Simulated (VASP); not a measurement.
# ZrB2: molecular dynamics

Aim: follow ZrB2 in time and read averages from the run. The start is a cell from a database of measured crystal structures.

Program: VASP 6.6.1. Level of theory: r2SCAN; plane waves and PAW (Zr_sv, B), in the first sound run; inputs show where later runs differ. Results are calculated unless marked as measured.

## (1) Starting point

It takes space group P6/mmm (No. 191, hexagonal). Conventional cell: a = 3.170 Å, b = 3.170 Å, c = 3.533 Å, α = 90.00°, β = 90.00°, γ = 120.00°. Nearest to Zr lie 12 B at 2.54 Å. Nearest to B lie 3 B at 1.83 Å and 6 Zr at 2.54 Å. Farther neighbours are not listed.

As a file:

```xyz
3
Lattice="3.1700 0.0000 0.0000 -1.5850 2.7453 0.0000 0.0000 0.0000 3.5330" Properties=species:S:1:pos:R:3 pbc="T T T"
Zr    0.0000    0.0000    0.0000
B     1.5850    0.9151    1.7665
B     0.0000    1.8302    1.7665
```

## (2) Relax the host

First cell and atoms are relaxed at a raised cutoff, so that later runs start from this functional's own cell.

Input file INCAR:

```
SYSTEM = ZrB2
PREC = Accurate
ENCUT = 420
EDIFF = 1E-06
NELM = 120
ISMEAR = 0
SIGMA = 0.1
LREAL = .FALSE.
ALGO = Normal
METAGGA = R2SCAN
LASPH = .TRUE.
NBANDS = 15
LORBIT = 11
LWAVE = .FALSE.
LCHARG = .FALSE.
KPAR = 4
IBRION = 2
NSW = 40
ISIF = 3
EDIFFG = -0.02
POTIM = 0.4
```

Input file POSCAR:

```
ZrB2
1.0
    3.1700000000      0.0000000000      0.0000000000
   -1.5850000000      2.7453005300      0.0000000000
    0.0000000000      0.0000000000      3.5330000000
Zr B
1 2
Direct
    0.0000000000      0.0000000000      0.0000000000
    0.6666666667      0.3333333333      0.5000000000
    0.3333333333      0.6666666667      0.5000000000
```

Input file KPOINTS:

```
Automatic mesh
0
Gamma
7 7 5
0 0 0
```

PAW data sets: Zr_sv and B (PBE family, release 64).

Command:

```sh
$ mpirun -np 4 vasp_std
```

The log of the run:

```text
[banner, memory and clock lines left out]
running    4 mpi-ranks, on    1 nodes
 distrk:  each k-point on    1 cores,    4 groups
 distr:  one band on    1 cores,    1 groups

 POSCAR found type information on POSCAR ZrB
 POSCAR found :  2 types and       3 ions
|                                                                             |
|               ----> ADVICE to this user running VASP <----                  |
|                                                                             |
|     You enforced a specific xc type in the INCAR file but a different       |
|     [... a line on the potential file left out ...]
|     I HOPE YOU KNOW WHAT YOU ARE DOING!                                     |
|                                                                             |

 LDA part: xc-table for (None), standard interpolation
 POSCAR, INCAR and KPOINTS ok, starting setup
 FFT: planning ... GRIDC
 FFT: planning ... GRID_SOFT
 FFT: planning ... GRID
 WAVECAR not read
 entering main loop
       N       E                     dE             d eps       ncg     rms          rms(c)
DAV:   1     0.672562373694E+02    0.67256E+02   -0.87097E+03   720   0.104E+03
DAV:   2    -0.452048091259E+02   -0.11246E+03   -0.10797E+03   902   0.282E+02
DAV:   3    -0.493634271548E+02   -0.41586E+01   -0.41342E+01  1177   0.454E+01
DAV:   4    -0.494189396015E+02   -0.55512E-01   -0.55508E-01   785   0.520E+00
DAV:   5    -0.494200483311E+02   -0.11087E-02   -0.11087E-02  1137   0.526E-01    0.234E+01
DAV:   6    -0.406510586015E+02    0.87690E+01   -0.66741E+00   980   0.210E+01    0.740E+00
DAV:   7    -0.405835635256E+02    0.67495E-01   -0.72780E-01   911   0.659E+00    0.187E+00
DAV:   8    -0.405964785034E+02   -0.12915E-01   -0.48725E-02   925   0.182E+00    0.113E+00
DAV:   9    -0.406022445998E+02   -0.57661E-02   -0.78661E-03  1024   0.871E-01    0.107E-01
DAV:  10    -0.406026225794E+02   -0.37798E-03   -0.44279E-04   927   0.188E-01    0.513E-02
DAV:  11    -0.406026684506E+02   -0.45871E-04   -0.58434E-05   881   0.749E-02    0.145E-02
DAV:  12    -0.406026684431E+02    0.75268E-08   -0.22157E-06   768   0.141E-02
   1 F= -.40602668E+02 E0= -.40599123E+02  d E =-.406027E+02
 curvature:   0.00 expect dE= 0.000E+00 dE for cont linesearch  0.000E+00
 trial: gam= 0.00000 g(F)=  0.275E-49 g(S)=  0.201E-02 ort = 0.000E+00 (trialstep = 0.100E+01)
 search vector abs. value=  0.201E-02
 bond charge predicted
       N       E                     dE             d eps       ncg     rms          rms(c)
DAV:   1    -0.406080172244E+02   -0.53488E-02   -0.21256E-01   811   0.467E+00    0.919E-01
DAV:   2    -0.406038278452E+02    0.41894E-02   -0.14800E-02   839   0.129E+00    0.274E-01
DAV:   3    -0.406031011242E+02    0.72672E-03   -0.39438E-03  1160   0.491E-01    0.985E-02
DAV:   4    -0.406031562468E+02   -0.55123E-04   -0.16833E-04   903   0.105E-01    0.309E-02
DAV:   5    -0.406031948323E+02   -0.38585E-04   -0.13828E-04  1120   0.762E-02    0.302E-02
DAV:   6    -0.406032017982E+02   -0.69660E-05   -0.81522E-06  1132   0.213E-02    0.940E-03
DAV:   7    -0.406032013042E+02    0.49401E-06   -0.11177E-06   553   0.941E-03
   2 F= -.40603201E+02 E0= -.40599507E+02  d E =-.532861E-03
 trial-energy change:   -0.000533  1 .order   -0.000542   -0.002011    0.000928
 step:   0.6805(harm=  0.6843)  dis= 0.00000  next Energy=   -40.603350 (dE=-0.681E-03)
 bond charge predicted
       N       E                     dE             d eps       ncg     rms          rms(c)
DAV:   1    -0.406038399529E+02   -0.63815E-03   -0.21658E-02   811   0.149E+00    0.293E-01
DAV:   2    -0.406034061828E+02    0.43377E-03   -0.14804E-03   839   0.410E-01    0.867E-02
DAV:   3    -0.406033337887E+02    0.72394E-04   -0.40485E-04  1160   0.157E-01    0.321E-02
DAV:   4    -0.406033426342E+02   -0.88455E-05   -0.17557E-05   903   0.339E-02    0.988E-03
DAV:   5    -0.406033488994E+02   -0.62652E-05   -0.14080E-05  1128   0.244E-02    0.973E-03
DAV:   6    -0.406033515200E+02   -0.26207E-05   -0.59692E-07   580   0.682E-03    0.280E-03
DAV:   7    -0.406033518280E+02   -0.30797E-06   -0.31795E-07   367   0.470E-03
   3 F= -.40603352E+02 E0= -.40599706E+02  d E =-.683385E-03
 curvature:  -0.34 expect dE=-0.770E-04 dE for cont linesearch -0.159E-08
 trial: gam= 0.11346 g(F)=  0.193E-50 g(S)=  0.225E-03 ort =-0.306E-05 (trialstep = 0.936E+00)
 search vector abs. value=  0.250E-03
 bond charge predicted
       N       E                     dE             d eps       ncg     rms          rms(c)
DAV:   1    -0.406036360293E+02   -0.28451E-03   -0.13956E-02   741   0.108E+00    0.958E-02
DAV:   2    -0.406034891009E+02    0.14693E-03   -0.38185E-04   860   0.174E-01    0.430E-02
DAV:   3    -0.406034646444E+02    0.24457E-04   -0.10729E-04   990   0.886E-02    0.244E-02
DAV:   4    -0.406034679625E+02   -0.33181E-05   -0.96790E-06   914   0.269E-02    0.502E-03
DAV:   5    -0.406034681504E+02   -0.18793E-06   -0.11010E-06   579   0.103E-02
   4 F= -.40603468E+02 E0= -.40599741E+02  d E =-.116322E-03
 trial-energy change:   -0.000116  1 .order   -0.000115   -0.000210   -0.000020
 step:   1.0333(harm=  1.0333)  dis= 0.00000  next Energy=   -40.603468 (dE=-0.116E-03)
 reached required accuracy - stopping structural energy minimisation
```

The job ended after 39 s (4 MPI ranks of Intel Xeon Platinum 8259CL at 2.50GHz (Skylake/Cascade Lake), shared host; peak memory 0.53 GiB).

Lines that name or quote the potential files are left out of all logs, and their timing lines are given in words.

Parts of OUTCAR (step 2):

```text
ion  position               nearest neighbor table
   1  0.000  0.000  0.000-   2 2.54   3 2.54   2 2.54   3 2.54   2 2.54   2 2.54   3 2.54   3 2.54
                             2 2.54   2 2.54   3 2.54   3 2.54
   2  0.667  0.333  0.500-   3 1.83   3 1.83   3 1.83   1 2.54   1 2.54   1 2.54   1 2.54   1 2.54
                             1 2.54
   3  0.333  0.667  0.500-   2 1.83   2 1.83   2 1.83   1 2.54   1 2.54   1 2.54   1 2.54   1 2.54
                             1 2.54

  LATTYP: Found a hexagonal cell.
 ALAT       =     3.1700000000
 C/A-ratio  =     1.1145110410

 Subroutine GETGRP returns: Found 24 space group operations
 (whereof 24 operations were pure point group operations)

The static configuration has the point symmetry D_6h.

 Found     24 irreducible k-points:

   k-points           NKPTS =     24   k-points in BZ     NKDIM =     24   number of bands    NBANDS=     15

   dimension x,y,z NGX =    24 NGY =   24 NGZ =   24
   dimension x,y,z NGXF=    48 NGYF=   48 NGZF=   48

   ENCUT  =  420.0 eV  30.87 Ry    5.56 a.u.   5.30  5.30  5.90*2*pi/ulx,y,z

   NELECT =      18.0000    total number of electrons

 k-points in reciprocal lattice and weights: Automatic mesh
   0.00000000  0.00000000  0.00000000       0.004
   0.14285714  0.00000000  0.00000000       0.024
   0.28571429  0.00000000  0.00000000       0.024
   0.42857143  0.00000000  0.00000000       0.024
   0.14285714  0.14285714  0.00000000       0.024
   0.28571429  0.14285714  0.00000000       0.049
   0.42857143  0.14285714  0.00000000       0.024
   0.28571429  0.28571429  0.00000000       0.024
   0.00000000  0.00000000  0.20000000       0.008
[...]
0.42857143  0.14285714  0.40000000       0.049
   0.28571429  0.28571429  0.40000000       0.049

 average (electrostatic) potential at core
       1 -78.0897       2 -23.2030       3 -23.2030

 E-fermi :  10.2793

 k-point     1 :       0.0000    0.0000    0.0000
  band No.  band energies     occupation
    ...
      5      -3.0304      2.00000
      6       7.8458      2.00000
      7       7.8458      2.00000
      8       7.9123      2.00000
      9       7.9473      2.00000
     10      14.1959      0.00000
     11      14.1959      0.00000
     12      14.9733      0.00000
     13      14.9733      0.00000
     14      15.5521      0.00000
    ...

 k-point     2 :       0.1429    0.0000    0.0000
  band No.  band energies     occupation
    ...
      5      -2.6060      2.00000
      6       6.6653      2.00000
      7       7.5609      2.00000
      8       7.8155      2.00000
      9       8.2779      2.00000
     10      13.3524      0.00000
     11      13.9418      0.00000
     12      14.1283      0.00000
     13      14.6763      0.00000
     14      16.8963      0.00000
    ...

 k-point     3 :       0.2857    0.0000    0.0000
  band No.  band energies     occupation
    ...
      5      -1.4501      2.00000
      6       4.4813      2.00000
      7       6.9023      2.00000
      8       7.6005      2.00000
      9       8.4593      2.00000
     10      13.0199      0.00000
     11      13.4367      0.00000
     12      14.0620      0.00000
     13      14.4441      0.00000
     14      17.1874      0.00000
    ...

  Total       -0.0057945     -0.0057945      0.0085016      0.0000000      0.0000000     -0.0000000
  in kB       -0.3005920     -0.3005920      0.4410268      0.0000000      0.0000000     -0.0000000
  external PRESSURE =      -0.0533857 kB  Pullay stress =       0.0000000 kB

  energy-cutoff  :      420.00
  volume of cell :       30.89
      direct lattice vectors                 reciprocal lattice vectors
     3.170334037  0.000000000  0.000000000     0.315424176  0.182110233 -0.000000000
    -1.585167019  2.745589815  0.000000000     0.000000000  0.364220465 -0.000000000
     0.000000000  0.000000000  3.548193822     0.000000000 -0.000000000  0.281833533

 POSITION                                       TOTAL-FORCE (eV/Angst)
 -----------------------------------------------------------------------------------
     -1.58517      2.74559      0.00000        -0.000000     -0.000000      0.000000
      1.58517      0.91520      1.77410        -0.000000      0.000000     -0.000000
     -0.00000      1.83039      1.77410         0.000000     -0.000000      0.000000
 -----------------------------------------------------------------------------------
    total drift:                               -0.000000      0.000000      0.000000

  FREE ENERGIE OF THE ION-ELECTRON SYSTEM (eV)
  ---------------------------------------------------
  free  energy   TOTEN  =       -40.6034681504 eV

  energy  without entropy=      -40.5960147748  energy(sigma->0) =      -40.59974146

 reached required accuracy - stopping structural energy minimisation

 total charge
# of ion       s       p       d       tot
------------------------------------------
    1        2.163   6.033   1.727   9.923
    2        0.679   1.237   0.000   1.916
    3        0.679   1.237   0.000   1.916
--------------------------------------------------
tot          3.522   8.507   1.727  13.756

[... 3 further parts left out ...]
```

The k-mesh is coarse for a metal. The PAW data sets were made with PBE, which is usual practice but a small mismatch for other functionals. The run keeps the 24 symmetry operations of its start, so it cannot find a distortion of lower symmetry.

Step by step:

| step | energy less that of the first step (eV) | largest force (eV/Å) | pressure (GPa) | volume (Å³) |
| --- | --- | --- | --- | --- |
| 1 | 0.0000 | 0.0000 | 1.02 | 30.75 |
| 2 | -0.0005 | 0.0000 | -0.77 | 30.98 |
| 3 | -0.0007 | 0.0000 | -0.21 | 30.90 |
| 4 | -0.0008 | 0.0000 | -0.01 | 30.89 |

| conventional cell, symmetrised | before | after | change |
| --- | --- | --- | --- |
| a (Å) | 3.170 | 3.170 | +0.0 % |
| b (Å) | 3.170 | 3.170 | +0.0 % |
| c (Å) | 3.533 | 3.548 | +0.4 % |
| volume (Å³/atom) | 10.25 | 10.30 | +0.5 % |

The relaxed structure:

```xyz
3
Lattice="3.1703 0.0000 0.0000 -1.5852 2.7456 0.0000 0.0000 0.0000 3.5482" Properties=species:S:1:pos:R:3 pbc="T T T"
Zr    0.0000    0.0000    0.0000
B     1.5852    0.9152    1.7741
B     0.0000    1.8304    1.7741
```

This step gave:

```yaml
electronic_cycles: 31
electrons: 18
free_energy_toten: -40.60 eV
energy_at_zero_smearing: -40.60 eV
fermi_energy: 10.28 eV
labelled_metallic_from_the_levels_on_this_mesh: yes
```

The run ended after 4 ionic steps, 0.001 eV below its first step, once forces and stress met EDIFFG = -0.02.

(Continued in part 2 of 3.)

[Lines on the potential files, build, host, timing and source positions are cut from VASP's logs without a mark.]

[Logs are printed without paths, hosts, clocks, repeated set-up lines and the standing remarks that a program may print on its own settings, such as how far it seeks lower states.]

[Hosts, paths, dates, database ids (printed as entryN), source tags and the programs' standing remarks are cut or masked in the printed files.]

[Runs that stopped without an error message from VASP are left out.]
